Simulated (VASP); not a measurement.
# Hf3Ge (Pm-3n) in VASP: single point with PBE

Aim: the single point of Hf3Ge with PBE.

All numbers are computed with VASP 6.6.1; they aren't measurements. Logs are shortened: lines on timing, memory, paths and dates and some standing lists are left out, and cuts for length are marked.

## 1. The cell of the first run

Symmetry: Pm-3n, No. 223, cubic system. The conventional cell has a = 5.446 Å, b = 5.446 Å, c = 5.446 Å, α = 90.00°, β = 90.00°, γ = 90.00°. Within 3.6 Å of Hf (site symmetry -4m2) lie 10 Hf at 2.72 to 3.34 Å and 4 Ge at 3.04 Å. Ge (site symmetry m-3) has 12 Hf at 3.04 Å within 4.0 Å.

The cell was generated, and may not be a known phase.

## 2. Single point, PBE

The input, INCAR:

```
ALGO     = Normal         # electronic algorithm
EDIFF    = 1E-6           # SCF threshold, eV
ENCUT    = 500            # plane-wave cutoff, eV
GGA      = PE             # functional
GGA_COMPAT= F            
ISIF     = 2              # what is computed and relaxed
ISMEAR   = 0              # smearing method
LASPH    = T              # aspherical terms in the spheres
LCHARG   = F              # write CHGCAR
LREAL    = F              # projectors in reciprocal space
LWAVE    = F              # write WAVECAR
NBANDS   = 54             # bands
NELM     = 120            # most SCF steps
PREC     = Accurate       # precision mode
SIGMA    = 0.2            # smearing width, eV
```

The input, KPOINTS:

```
k-points
0
Gamma
  3 3 3
```

The input, POSCAR:

```
Hf3Ge
1.0
    5.4463549829      0.0000000000      0.0000000000
    0.0000000000      5.4463549829      0.0000000000
    0.0000000000      0.0000000000      5.4463549829
Hf Ge
6 2
Direct
    0.2500000000      0.0000000000      0.5000000000
    0.5000000000      0.7500000000      0.0000000000
    0.7500000000      0.0000000000      0.5000000000
    0.5000000000      0.2500000000      0.0000000000
    0.0000000000      0.5000000000      0.7500000000
    0.0000000000      0.5000000000      0.2500000000
    0.0000000000      0.0000000000      0.0000000000
    0.5000000000      0.5000000000      0.5000000000
```

Potentials or basis: VASP PAW PBE potentials, release 64 (Hf_pv, Ge_d).

Started as:

```sh
$ cat potpaw_PBE.64/Hf_pv/POTCAR potpaw_PBE.64/Ge_d/POTCAR > POTCAR
$ mpirun -np 1 vasp_std > vasp.out
```

OUTCAR:

```text
EDIFF = 1E-6
   ENCUT = 500
   GGA = PE
   ISIF = 2
   ISMEAR = 0
   LASPH = T
   LREAL = F
   NELM = 120
   PREC = Accurate

 ion  position               nearest neighbor table
   1  0.250  0.000  0.500-   3 2.72   3 2.72   8 3.04   7 3.04   8 3.04   7 3.04   4 3.34   2 3.34
                             4 3.34   5 3.34   5 3.34   6 3.34   6 3.34   2 3.34
   2  0.500  0.750  0.000-   4 2.72   4 2.72   8 3.04   8 3.04   7 3.04   7 3.04   1 3.34   1 3.34
                             3 3.34   5 3.34   6 3.34   5 3.34   6 3.34   3 3.34
   3  0.750  0.000  0.500-   1 2.72   1 2.72   8 3.04   7 3.04   8 3.04   7 3.04   4 3.34   2 3.34
                             4 3.34   5 3.34   5 3.34   6 3.34   6 3.34   2 3.34
   4  0.500  0.250  0.000-   2 2.72   2 2.72   8 3.04   8 3.04   7 3.04   7 3.04   3 3.34   1 3.34
                             3 3.34   5 3.34   6 3.34   5 3.34   6 3.34   1 3.34
   5  0.000  0.500  0.750-   6 2.72   6 2.72   8 3.04   7 3.04   7 3.04   8 3.04   3 3.34   4 3.34
                             1 3.34   3 3.34   1 3.34   2 3.34   4 3.34   2 3.34
   6  0.000  0.500  0.250-   5 2.72   5 2.72   8 3.04   7 3.04   7 3.04   8 3.04   3 3.34   4 3.34
                             1 3.34   3 3.34   1 3.34   2 3.34   4 3.34   2 3.34
   7  0.000  0.000  0.000-   1 3.04   2 3.04   3 3.04   4 3.04   5 3.04   6 3.04   1 3.04   3 3.04
                             5 3.04   6 3.04   2 3.04   4 3.04
   8  0.500  0.500  0.500-   1 3.04   2 3.04   3 3.04   4 3.04   5 3.04   6 3.04   2 3.04   4 3.04
                             1 3.04   3 3.04   5 3.04   6 3.04

  LATTYP: Found a simple cubic cell.
 ALAT       =     5.4463549829

  Lattice vectors:

 A1 = (   5.4463549829,   0.0000000000,   0.0000000000)
 A2 = (   0.0000000000,   5.4463549829,   0.0000000000)
 A3 = (   0.0000000000,   0.0000000000,   5.4463549829)

Analysis of symmetry for initial positions (statically):
=====================================================================
 Subroutine PRICEL returns:
 Original cell was already a primitive cell.

 Routine SETGRP: Setting up the symmetry group for a
 simple cubic supercell.

 Subroutine GETGRP returns: Found 48 space group operations
 (whereof 24 operations were pure point group operations)
 out of a pool of 48 trial point group operations.

The static configuration has the point symmetry T_h .
 The point group associated with its full space group is O_h .

Analysis of symmetry for dynamics (positions and initial velocities):
=====================================================================
 Subroutine PRICEL returns:
 Original cell was already a primitive cell.

 Routine SETGRP: Setting up the symmetry group for a
 simple cubic supercell.
[... 106 lines left out ...]
   TEBEG  =    0.0;   TEEND  =   0.0 temperature during run
   PSTRESS=    0.0 pullay stress
   NELECT =      88.0000    total number of electrons
   NUPDOWN=      -1.0000    fix difference up-down
   EMIN   =  10.00;   EMAX   =-10.00  energy-range for DOS
   EFERMI =   0.00;   METHOD = LEGACY
   ISMEAR =     0;   SIGMA  =   0.20  broadening in eV -4-tet -1-fermi 0-gaus
   EFERMI_NEDOS =   21; number of points for ismear=-14 and -15
   IALGO  =     38    algorithm
   IMIX   =      4    mixing-type and parameters
     AMIX     =   0.40;   BMIX     =  1.00
     AMIX_MAG =   1.60;   BMIX_MAG =  1.00
  volume/ion in A,a.u.               =      20.19       136.28
  Fermi-wavevector in a.u.,A,eV,Ry     =   1.336995  2.526554 24.321170  1.787556
  Thomas-Fermi vector in A             =   2.465578
   LORBIT       =      0    0 simple, 1 ext, 2 COOP (PROOUT), +10 PAW based schemes
   GGA     = PE    functional components
   LHFCALC =     F    Hartree Fock is set to
   AEXX    =    0.0000 exact exchange contribution
   IVDW    =     0    specifies the selected vdW correction
   LEPSILON=     F    determine dielectric tensor
   LRPA    =     F    only Hartree local field effects (RPA)
 non-spin polarized calculation
 Gauss-broadening in eV      SIGMA  =   0.20
  energy-cutoff  :      500.00
  volume of cell :      161.55
 maximum number of plane-waves:      4108
 NGX is ok and might be reduce to    40
   NGX = 19   NGY = 19   NGZ = 19

 number of electron      88.0000003 magnetization

 Free energy of the ion-electron system (eV)
  ---------------------------------------------------
  ext. energy  EPLUGINS =         0.00000000
  ---------------------------------------------------
  free energy    TOTEN  =       -70.36085218 eV

  energy without entropy =      -70.16457052  energy(sigma->0) =      -70.26271135

 E-fermi :   5.6498     XC(G=0): -11.5678

 val. band max:        5.5982221748   @ k =   0.3333   0.3333   0.0000
 cond. band min:       5.7096028195   @ k =   0.3333   0.3333   0.3333
 fundamental gap:      0.1113806447
 Fermi energy:         5.6497861692

 k-point     1 :       0.0000    0.0000    0.0000
  band No.  band energies     occupation
      1     -25.5392      2.00000
      2     -25.5392      2.00000
      3     -25.4072      2.00000
      4     -24.9609      2.00000
      5     -24.9609      2.00000
      6     -24.9609      2.00000
[... 217 lines left out ...]
     53       8.4836      0.00000
     54       9.1317      0.00000

------------------------ aborting loop because EDIFF is reached ----------------------------------------

  FORCE on cell =-STRESS in cart. coord.  units (eV):
  Direction    XX          YY          ZZ          XY          YZ          ZX
  --------------------------------------------------------------------------------------
  -------------------------------------------------------------------------------------
  Total        0.0161206      0.0161206      0.0161206     -0.0000000      0.0000000      0.0000000
  in kB        0.1598730      0.1598730      0.1598730     -0.0000000      0.0000000      0.0000000
  external PRESSURE =       0.1598730 kB  Pullay stress =       0.0000000 kB

 VOLUME and BASIS-vectors are now :
 -----------------------------------------------------------------------------
  energy-cutoff  :      500.00
  volume of cell :      161.55
      direct lattice vectors                 reciprocal lattice vectors
     5.446354983  0.000000000  0.000000000     0.183609038  0.000000000  0.000000000
     0.000000000  5.446354983  0.000000000     0.000000000  0.183609038  0.000000000
     0.000000000  0.000000000  5.446354983     0.000000000  0.000000000  0.183609038

 POSITION                                       TOTAL-FORCE (eV/Angst)
 -----------------------------------------------------------------------------------
      1.36159      0.00000      2.72318         0.000000      0.000000     -0.000000
      2.72318      4.08477      0.00000        -0.000000      0.000000     -0.000000
      4.08477      0.00000      2.72318        -0.000000      0.000000     -0.000000
      2.72318      1.36159      0.00000         0.000000      0.000000      0.000000
      0.00000      2.72318      4.08477         0.000000     -0.000000     -0.000000
      0.00000      2.72318      1.36159         0.000000      0.000000      0.000000
      0.00000      0.00000      0.00000        -0.000000      0.000000     -0.000000
      2.72318      2.72318      2.72318        -0.000000      0.000000     -0.000000
 -----------------------------------------------------------------------------------
    total drift:                               -0.000000      0.000000     -0.000000

  FREE ENERGIE OF THE ION-ELECTRON SYSTEM (eV)
  ---------------------------------------------------
  free  energy   TOTEN  =       -70.3608521801 eV

  energy  without entropy=      -70.1645705169  energy(sigma->0) =      -70.26271135
```

OSZICAR:

```text
N       E                     dE             d eps       ncg     rms          rms(c)
DAV:   1     0.804838954004E+03    0.80484E+03   -0.43193E+04   556   0.275E+03
DAV:   2     0.510873724935E+02   -0.75375E+03   -0.72979E+03   440   0.813E+02
DAV:   3    -0.645329203442E+02   -0.11562E+03   -0.11244E+03   524   0.168E+02
DAV:   4    -0.723251521876E+02   -0.77922E+01   -0.76236E+01   536   0.453E+01
DAV:   5    -0.725804143367E+02   -0.25526E+00   -0.25400E+00   528   0.855E+00    0.105E+02
DAV:   6    -0.708584428197E+02    0.17220E+01   -0.24631E+00   480   0.590E+00    0.632E+01
DAV:   7    -0.704014697792E+02    0.45697E+00   -0.25556E+00   488   0.745E+00    0.405E+00
DAV:   8    -0.703608017009E+02    0.40668E-01   -0.26758E-01   506   0.259E+00    0.172E+00
DAV:   9    -0.703617341274E+02   -0.93243E-03   -0.32034E-02   536   0.698E-01    0.118E+00
DAV:  10    -0.703608275794E+02    0.90655E-03   -0.52962E-03   546   0.286E-01    0.234E-01
DAV:  11    -0.703608588855E+02   -0.31306E-04   -0.29462E-04   504   0.714E-02    0.715E-02
DAV:  12    -0.703608527231E+02    0.61624E-05   -0.34947E-05   458   0.344E-02    0.656E-03
DAV:  13    -0.703608521801E+02    0.54304E-06   -0.27784E-06   368   0.970E-03
   1 F= -.70360852E+02 E0= -.70262711E+02  d E =-.196282E+00
```

stdout:

```text
POSCAR found type information on POSCAR HfGe
 POSCAR found :  2 types and       8 ions
 scaLAPACK will be used
 LDA part: xc-table for (Slater+PW92), standard interpolation
 POSCAR, INCAR and KPOINTS ok, starting setup
 FFT: planning ... GRIDC
 FFT: planning ... GRID_SOFT
 FFT: planning ... GRID
 WAVECAR not read
 entering main loop
```

Run time: 48 s. Hardware: 1 thread of Intel Xeon (Emerald Rapids), shared host; peak memory 0.24 GiB.

Results:

* Free energy: -70.3609 eV
* Pressure: 0.0 GPa
* Band gap on the k mesh: zero (bands 44 and 45 overlap by 0.32 eV)

Caveat: the k points lie up to 0.38 Å⁻¹ apart; spin-orbit coupling is left out, which moves the levels of the heavy elements.

The gap in the log of VASP goes by the Fermi energy; the results here count the filled bands.